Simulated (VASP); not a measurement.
Set up this calculation in VASP 6.6.1, as the native input.

* Task: single point
* Functional: PBE
* Dispersion: D3(BJ)
* Potentials or basis: VASP PAW PBE potentials, release 64 (In_d, P, As, H)
* Cutoff: 400 eV
* k mesh: 2 × 2 × 1
* Occupations: gaussian, width 0.05 eV
* Spin: no spin polarisation
* Further INCAR settings: LREAL = Auto; ALGO = Normal; EDIFF = 1e-06; ISYM = 0

The structure of In20AsP20H3 lies in POSCAR:

```
In20AsP20H3
1.0
    8.3000193976      0.0000000000      0.0000000000
    0.0000000000     11.7380000000      0.0000000000
    0.0000000000      0.0000000000     23.8000193976
In P As H
20 20 1 3
Direct
    0.0000000000      0.0000000000      0.1050419312
    0.7500000000      0.2500000000      0.1922269378
    0.2500000000      0.2500000000      0.1922269378
    0.5000000000      0.0000000000      0.1050419312
    0.5000000000      0.0000000000      0.2794119445
    0.2500000000      0.2500000000      0.3665969511
    0.7500000000      0.2500000000      0.3665969511
    0.0000000000      0.0000000000      0.2794119445
    0.0000000000      0.0000000000      0.4537819578
    0.5000000000      0.0000000000      0.4537819578
    0.0000000000      0.5000000000      0.1050419312
    0.7500000000      0.7500000000      0.1922269378
    0.2500000000      0.7500000000      0.1922269378
    0.5000000000      0.5000000000      0.1050419312
    0.5000000000      0.5000000000      0.2794119445
    0.2500000000      0.7500000000      0.3665969511
    0.7500000000      0.7500000000      0.3665969511
    0.0000000000      0.5000000000      0.2794119445
    0.0000000000      0.5000000000      0.4537819578
    0.5000000000      0.5000000000      0.4537819578
    0.0000000000      0.3750000000      0.1922269378
    0.5000000000      0.3750000000      0.1922269378
    0.7500000000      0.1250000000      0.1050419312
    0.2500000000      0.1250000000      0.1050419312
    0.5000000000      0.3750000000      0.3665969511
    0.0000000000      0.3750000000      0.3665969511
    0.2500000000      0.1250000000      0.2794119445
    0.7500000000      0.1250000000      0.2794119445
    0.7500000000      0.1250000000      0.4537819578
    0.2500000000      0.1250000000      0.4537819578
    0.0000000000      0.8750000000      0.1922269378
    0.5000000000      0.8750000000      0.1922269378
    0.7500000000      0.6250000000      0.1050419312
    0.2500000000      0.6250000000      0.1050419312
    0.5000000000      0.8750000000      0.3665969511
    0.0000000000      0.8750000000      0.3665969511
    0.2500000000      0.6250000000      0.2794119445
    0.7500000000      0.6250000000      0.2794119445
    0.7500000000      0.6250000000      0.4537819578
    0.2500000000      0.6250000000      0.4537819578
    0.5000000000      0.5000000000      0.5766053871
    0.6116274969      0.4332459050      0.6133609816
    0.5259429700      0.6017346496      0.6133609829
    0.3624295347      0.4650194456      0.6133609888
```

The cell was built by a generator and needn't be a form met in nature.

These files were run (other wordings do the same):

INCAR

```
SYSTEM = In20AsP20H3
  PREC = Accurate
  ENCUT = 400
  EDIFF = 1E-6
  ISMEAR = 0
  SIGMA = 0.05
  LREAL = Auto
  LASPH = .TRUE.
  NELM = 100
  ALGO = Normal
  ISIF = 2
  LWAVE = .FALSE.
  LCHARG = .FALSE.
  GGA = PE
  IVDW = 12
  ISYM = 0
```

KPOINTS

```
Automatic mesh
0
G
  2 2 1
  0 0 0
```

Potentials or basis: VASP PAW PBE potentials, release 64 (In_d, P, As, H).

Command:

```console
$ cat potpaw_PBE.64/In_d/POTCAR potpaw_PBE.64/P/POTCAR potpaw_PBE.64/As/POTCAR potpaw_PBE.64/H/POTCAR > POTCAR
$ mpirun -np 8 vasp_std > vasp.out
```

It gave:

The largest force is 1.420 eV/Å. The band gap on the k mesh is 0.34 eV, direct and the dispersion energy per atom is -0.224 eV.

Caveat: spin-orbit coupling is left out, which moves the levels of the heavy elements.

Run time: 7.8 min on 8 MPI ranks on AMD EPYC 9R45 (Zen 5) (shared host), peak memory 0.47 GiB a rank.
